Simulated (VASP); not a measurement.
Output of a VASP run:

File OSZICAR:
```
       N       E                     dE             d eps       ncg     rms          rms(c)
DAV:   1     0.143887290101E+03    0.14389E+03   -0.10011E+04  3120   0.157E+03
DAV:   2    -0.193962089478E+02   -0.16328E+03   -0.15833E+03  3358   0.421E+02
DAV:   3    -0.266617004206E+02   -0.72655E+01   -0.71330E+01  3445   0.898E+01
DAV:   4    -0.267604683275E+02   -0.98768E-01   -0.98336E-01  3605   0.965E+00
DAV:   5    -0.267615297654E+02   -0.10614E-02   -0.10614E-02  3436   0.968E-01    0.301E+01
DAV:   6    -0.227906448794E+02    0.39709E+01   -0.33446E+01  3901   0.740E+01    0.102E+01
DAV:   7    -0.216408578234E+02    0.11498E+01   -0.91287E+00  3785   0.383E+01    0.978E+00
DAV:   8    -0.214968102719E+02    0.14405E+00   -0.97797E-01  3395   0.146E+01    0.160E+00
DAV:   9    -0.214625202006E+02    0.34290E-01   -0.88821E-02  3742   0.446E+00    0.367E-01
DAV:  10    -0.214614135783E+02    0.11066E-02   -0.63410E-03  3255   0.101E+00    0.319E-01
DAV:  11    -0.214610675524E+02    0.34603E-03   -0.13122E-03  3185   0.504E-01    0.913E-02
DAV:  12    -0.214610873125E+02   -0.19760E-04   -0.21405E-04  3150   0.212E-01    0.785E-02
DAV:  13    -0.214610649917E+02    0.22321E-04   -0.70927E-05  3135   0.126E-01    0.518E-03
DAV:  14    -0.214610650228E+02   -0.31180E-07   -0.14163E-06  3325   0.127E-02    0.193E-03
DAV:  15    -0.214610650203E+02    0.24993E-08   -0.79480E-08  1685   0.431E-03
   1 F= -.21461065E+02 E0= -.21460575E+02  d E =-.146984E-02
```

OUTCAR:
```
------------------------ aborting loop because EDIFF is reached ----------------------------------------
  FORCE on cell =-STRESS in cart. coord.  units (eV):
  Direction    XX          YY          ZZ          XY          YZ          ZX
  --------------------------------------------------------------------------------------
  Total       -2.0653436     -2.0653436     -2.0653436      0.0000000      0.0000000      0.0000000
  in kB     -188.3490503   -188.3490503   -188.3490503      0.0000000      0.0000000      0.0000000
  external PRESSURE =    -188.3490503 kB  Pullay stress =       0.0000000 kB
  volume of cell :       17.57
      direct lattice vectors                 reciprocal lattice vectors
     0.000000000  2.063335374  2.063335374    -0.242326093  0.242326093  0.242326093
     2.063335374  0.000000000  2.063335374     0.242326093 -0.242326093  0.242326093
     2.063335374  2.063335374  0.000000000     0.242326093  0.242326093 -0.242326093
  FREE ENERGIE OF THE ION-ELECTRON SYSTEM (eV)
  ---------------------------------------------------
  free  energy   TOTEN  =       -21.4610650203 eV

  energy  without entropy=      -21.4595951817  energy(sigma->0) =      -21.46057507
```
(Selected blocks of OUTCAR.)

**POSCAR**
```
VN
1
    0.0000000000     2.0633353741     2.0633353741
    2.0633353741     0.0000000000     2.0633353741
    2.0633353741     2.0633353741     0.0000000000
V N
1 1
Direct
  0.0000000000   0.0000000000   0.0000000000
  0.5000000000   0.5000000000   0.5000000000
```

Problem. Reconstruct the remaining input files.

Solution. Several could match; the one computed here: the input of the run itself, LDA (Ceperley-Alder, Perdew-Zunger), plane waves, VASP's LDA PAW potentials (set 64).

KPOINTS:
```
Automatic mesh
0
Gamma
15 15 15
0 0 0
```

### INCAR
```
SYSTEM=VN
PREC=Accurate; ENCUT=520; LREAL=.FALSE.
LASPH=.TRUE.
EDIFF=1E-7; NELM=100; ALGO=Normal
LMAXMIX=4
ISMEAR=1; SIGMA=0.1
ISIF=2
LWAVE=.FALSE.; LCHARG=.FALSE.
```

POTCAR, in this order: V_sv N (LDA.64 set). Program: vasp_std.

The compound is VN in the rock salt structure, which distorts at low temperature. This cell is one point of a volume scan, at 1.06 of the reference volume. The run is not spin-polarised, so no magnetic state was tried. VASP warned that the highest band is occupied, so more bands are needed.
